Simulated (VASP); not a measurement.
Computed with MS2 meta-GGA, VASP's PBE PAW potentials (set 64) (plane waves; VASP).

A VASP calculation is set up with these files.

POSCAR:
```
K2S
1
   -0.0000000000     3.6998445547     3.6998445547
    3.6998445547    -0.0000000000     3.6998445547
    3.6998445547     3.6998445547     0.0000000000
K S
2 1
Direct
  0.2500000000   0.2500000000   0.2500000000
  0.7500000000   0.7500000000   0.7500000000
  0.0000000000   0.0000000000   0.0000000000
```

**KPOINTS**
```
Automatic mesh
0
Gamma
6 6 6
0 0 0
```

KPOINTS_OPT:
```
k-points along high-symmetry lines
10
Line-mode
Reciprocal
  0.000000   0.000000   0.000000 ! GAMMA
  0.500000   0.000000   0.500000 ! X

  0.500000   0.000000   0.500000 ! X
  0.625000   0.250000   0.625000 ! U

  0.375000   0.375000   0.750000 ! K
  0.000000   0.000000   0.000000 ! GAMMA

  0.000000   0.000000   0.000000 ! GAMMA
  0.500000   0.500000   0.500000 ! L

  0.500000   0.500000   0.500000 ! L
  0.500000   0.250000   0.750000 ! W

  0.500000   0.250000   0.750000 ! W
  0.500000   0.000000   0.500000 ! X
```

**INCAR**
```
SYSTEM = K2S
PREC = Accurate
ENCUT = 520
EDIFF = 1E-7
NELM = 100
ALGO = Normal
LREAL = .FALSE.
LASPH = .TRUE.
ISMEAR = -5
METAGGA = MS2
LMIXTAU = .TRUE.
LWAVE = .FALSE.
LCHARG = .FALSE.
LORBIT = 11
NEDOS = 601
ISIF = 2
LEFG = .TRUE.
```

POTCAR, in this order: K_sv S (PBE.64 set). Program: vasp_std.

Output of the run:

### OUTCAR
```
 ion  position               nearest neighbor table
   1  0.250  0.250  0.250-   3 3.20   3 3.20   3 3.20   3 3.20   2 3.70   2 3.70   2 3.70   2 3.70
                             2 3.70   2 3.70
   2  0.750  0.750  0.750-   3 3.20   3 3.20   3 3.20   3 3.20   1 3.70   1 3.70   1 3.70   1 3.70
                             1 3.70   1 3.70
   3  0.000  0.000  0.000-   2 3.20   2 3.20   2 3.20   1 3.20   2 3.20   1 3.20   1 3.20   1 3.20
  LATTYP: Found a face centered cubic cell.
 ALAT       =     7.3996891094
 Subroutine PRICEL returns:
 Original cell was already a primitive cell.
 Subroutine GETGRP returns: Found 48 space group operations
The static configuration has the point symmetry O_h .
The dynamic configuration has the point symmetry O_h .
 Subroutine INISYM returns: Found 48 space group operations
 Subroutine IBZKPT returns following result:
 Found     16 irreducible k-points:

 Following reciprocal coordinates:
            Coordinates               Weight
  0.000000  0.000000  0.000000      1.000000
  0.166667  0.000000  0.000000      8.000000
  0.333333  0.000000  0.000000      8.000000
  0.500000  0.000000  0.000000      4.000000
  0.166667  0.166667  0.000000      6.000000
  0.333333  0.166667  0.000000     24.000000
  0.500000  0.166667  0.000000     24.000000
 -0.333333  0.166667  0.000000     24.000000
 -0.166667  0.166667  0.000000     12.000000
  0.333333  0.333333  0.000000      6.000000
  0.500000  0.333333  0.000000     24.000000
 -0.333333  0.333333  0.000000     12.000000
  0.500000  0.500000  0.000000      3.000000
  0.500000  0.333333  0.166667     24.000000
 -0.333333  0.333333  0.166667     24.000000
 -0.333333  0.500000  0.166667     12.000000
   k-points           NKPTS =     16   k-points in BZ     NKDIM =     16   number of bands    NBANDS=     16
   number of dos      NEDOS =    601   number of ions     NIONS =      3
   total plane-waves  NPLWV =  64000
   dimension x,y,z NGX =    40 NGY =   40 NGZ =   40
   dimension x,y,z NGXF=    80 NGYF=   80 NGZF=   80
...
```

**OSZICAR**
```
       N       E                     dE             d eps       ncg     rms          rms(c)
DAV:   1     0.123021159688E+03    0.12302E+03   -0.10578E+04   512   0.121E+03
DAV:   2    -0.212283141995E+02   -0.14425E+03   -0.14296E+03   568   0.337E+02
DAV:   3    -0.369564663086E+02   -0.15728E+02   -0.15650E+02  1000   0.800E+01
DAV:   4    -0.378390204172E+02   -0.88255E+00   -0.87872E+00   744   0.181E+01
DAV:   5    -0.378780409432E+02   -0.39021E-01   -0.39016E-01   728   0.286E+00    0.881E+00
DAV:   6    -0.252986803757E+02    0.12579E+02   -0.30463E+01   776   0.311E+01    0.491E+00
DAV:   7    -0.250963292714E+02    0.20235E+00   -0.33016E+00   584   0.188E+01    0.423E+00
DAV:   8    -0.257536553033E+02   -0.65733E+00   -0.24660E+00   776   0.188E+01    0.336E+00
DAV:   9    -0.251952595033E+02    0.55840E+00   -0.14258E+00   512   0.146E+01    0.153E+00
DAV:  10    -0.248566126949E+02    0.33865E+00   -0.55569E-01   512   0.956E+00    0.983E-01
DAV:  11    -0.250442003957E+02   -0.18759E+00   -0.73460E-01   632   0.911E+00    0.840E-01
DAV:  12    -0.249126733422E+02    0.13153E+00   -0.29449E-01   528   0.725E+00    0.471E-01
DAV:  13    -0.249187159885E+02   -0.60426E-02   -0.46865E-02   728   0.231E+00    0.286E-01
DAV:  14    -0.249322989266E+02   -0.13583E-01   -0.24405E-02   576   0.117E+00    0.266E-01
DAV:  15    -0.249185916624E+02    0.13707E-01   -0.29698E-02   512   0.130E+00    0.168E-01
DAV:  16    -0.249205567309E+02   -0.19651E-02   -0.58425E-03   624   0.515E-01    0.912E-02
DAV:  17    -0.249205538876E+02    0.28433E-05   -0.72635E-04   712   0.260E-01    0.632E-02
DAV:  18    -0.249209484888E+02   -0.39460E-03   -0.11061E-03   688   0.309E-01    0.206E-02
DAV:  19    -0.249210129302E+02   -0.64441E-04   -0.12560E-04   776   0.124E-01    0.179E-02
DAV:  20    -0.249210144536E+02   -0.15234E-05   -0.19664E-06   712   0.138E-02    0.177E-02
DAV:  21    -0.249210189744E+02   -0.45209E-05   -0.46806E-05   672   0.716E-02    0.161E-02
DAV:  22    -0.249210506760E+02   -0.31702E-04   -0.42639E-05   776   0.498E-02    0.782E-03
DAV:  23    -0.249210521382E+02   -0.14623E-05   -0.65145E-06   592   0.206E-02    0.667E-03
DAV:  24    -0.249210517691E+02    0.36910E-06   -0.13184E-06   608   0.902E-03    0.425E-03
DAV:  25    -0.249210517249E+02    0.44275E-07   -0.30204E-06   816   0.137E-02    0.332E-03
DAV:  26    -0.249210516523E+02    0.72527E-07   -0.25238E-07   496   0.554E-03
   1 F= -.24921052E+02 E0= -.24921052E+02  d E =0.000000E+00
       N       E                     dE             ncg
       N       E                     dE             ncg
       N       E                     dE             ncg
       N       E                     dE             ncg
```

### OUTCAR
```
------------------------ aborting loop because EDIFF is reached ----------------------------------------
  FORCE on cell =-STRESS in cart. coord.  units (eV):
  Direction    XX          YY          ZZ          XY          YZ          ZX
  --------------------------------------------------------------------------------------
  Total        0.0444535      0.0444535      0.0444535      0.0000000      0.0000000      0.0000000
  in kB        0.7031311      0.7031311      0.7031311      0.0000000      0.0000000      0.0000000
  external PRESSURE =       0.7031311 kB  Pullay stress =       0.0000000 kB
  volume of cell :      101.29
      direct lattice vectors                 reciprocal lattice vectors
     0.000000000  3.699844555  3.699844555    -0.135140813  0.135140813  0.135140813
     3.699844555  0.000000000  3.699844555     0.135140813 -0.135140813  0.135140813
     3.699844555  3.699844555  0.000000000     0.135140813  0.135140813 -0.135140813
 POSITION                                       TOTAL-FORCE (eV/Angst)
 -----------------------------------------------------------------------------------
      1.84992      1.84992      1.84992        -0.000000     -0.000000     -0.000000
      5.54977      5.54977      5.54977         0.000000      0.000000      0.000000
      0.00000      0.00000      0.00000         0.000000      0.000000      0.000000
 -----------------------------------------------------------------------------------
    total drift:                               -0.000000     -0.000000      0.000000
  FREE ENERGIE OF THE ION-ELECTRON SYSTEM (eV)
  ---------------------------------------------------
  free  energy   TOTEN  =       -24.9210516523 eV

  energy  without entropy=      -24.9210516523  energy(sigma->0) =      -24.92105165

 total charge

# of ion       s       p       d       tot
------------------------------------------
    1        1.970   5.607   0.029   7.607
    2        1.970   5.607   0.029   7.607
    3        1.293   2.432   0.000   3.725
--------------------------------------------------
tot          5.234  13.646   0.058  18.939

 Electric field gradients after diagonalization (V/A^2)
 (convention: |V_zz| > |V_xx| > |V_yy|)
----------------------------------------------------------------------
 ion       V_xx      V_yy      V_zz     asymmetry (V_yy - V_xx)/ V_zz
----------------------------------------------------------------------
   1      -0.000    -0.000     0.001       0.000
   2      -0.000    -0.000     0.001       0.000
   3       0.000     0.000    -0.001       0.000
```
(Selected blocks of OUTCAR.)

The compound is K2S in the antifluorite structure. It was relaxed first.
